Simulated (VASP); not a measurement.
Computed with PBE GGA, VASP's PBE PAW potentials (set 64) (plane waves; VASP).

VASP ran on this input.

**POSCAR**
```
FeS2
4.425620
  1.0000000000   0.0000000000   0.0000000000
  0.0000000000   1.2193839507   0.0000000000
  0.0000000000   0.0000000000   0.7632150975
Fe S
2 4
Cartesian
  0.5000000000   0.6096919754   0.3816075488
  0.0000000000   0.0000000000   0.0000000000
  0.2995900000   1.0708385978   0.3816075488
  0.7004100000   0.1485453529   0.3816075488
  0.7995900000   0.7582373282   0.0000000000
  0.2004100000   0.4611466225   0.0000000000
```

KPOINTS_OPT:
```
k-points along high-symmetry lines
5
Line-mode
Reciprocal
  0.000000   0.000000   0.000000 ! GAMMA
  0.500000   0.000000   0.000000 ! X

  0.500000   0.000000   0.000000 ! X
  0.500000   0.500000   0.000000 ! S

  0.500000   0.500000   0.000000 ! S
  0.000000   0.500000   0.000000 ! Y

  0.000000   0.500000   0.000000 ! Y
  0.000000   0.000000   0.000000 ! GAMMA

  0.000000   0.000000   0.000000 ! GAMMA
  0.000000   0.000000   0.500000 ! Z

  0.000000   0.000000   0.500000 ! Z
  0.500000   0.000000   0.500000 ! U

  0.500000   0.000000   0.500000 ! U
  0.500000   0.500000   0.500000 ! R

  0.500000   0.500000   0.500000 ! R
  0.000000   0.500000   0.500000 ! T

  0.000000   0.500000   0.500000 ! T
  0.000000   0.000000   0.500000 ! Z

  0.500000   0.000000   0.000000 ! X
  0.500000   0.000000   0.500000 ! U

  0.000000   0.500000   0.000000 ! Y
  0.000000   0.500000   0.500000 ! T

  0.500000   0.500000   0.000000 ! S
  0.500000   0.500000   0.500000 ! R
```

### INCAR
```
SYSTEM  =  FeS2
PREC  =  Accurate; ENCUT  =  300; LREAL  =  .FALSE.
LASPH  =  .TRUE.
EDIFF  =  1E-6; NELM  =  100; ALGO  =  Normal
LMAXMIX  =  4
ISMEAR  =  -1; SIGMA  =  0.01
GGA  =  PE
ISIF  =  2
LWAVE  =  .FALSE.; LCHARG  =  .FALSE.
```

File KPOINTS:
```
Automatic mesh
0
Gamma
4 3 5
0 0 0
```

POTCAR, in this order: Fe S (PBE.64 set). Program: vasp_std.

The path is coarsely sampled, so an indirect gap can come out somewhat too large.

**Question.** Predict the energy per atom (σ→0), band gap (over mesh and band path).

**Answer.** 
- energy per atom (σ→0): -6.013 eV/atom
- band gap (over mesh and band path): 0.86 eV

**OSZICAR**
```
...
DAV:  14    -0.360755097929E+02    0.20501E-05   -0.26557E-05  1464   0.433E-02    0.158E-02
DAV:  15    -0.360755116330E+02   -0.18400E-05   -0.23481E-06   768   0.173E-02    0.559E-03
DAV:  16    -0.360755116193E+02    0.13687E-07   -0.53361E-07   680   0.854E-03
   1 F= -.36075512E+02 E0= -.36075512E+02  d E =-.357153E-13
       N       E                     dE             ncg
       N       E                     dE             ncg
       N       E                     dE             ncg
       N       E                     dE             ncg
```

The structure comes from a computed database's FeS2 entry (Pnnm); how it stands against other phases isn't given here. The cell was not relaxed at this level. The run is not spin-polarised, so no magnetic state was tried.
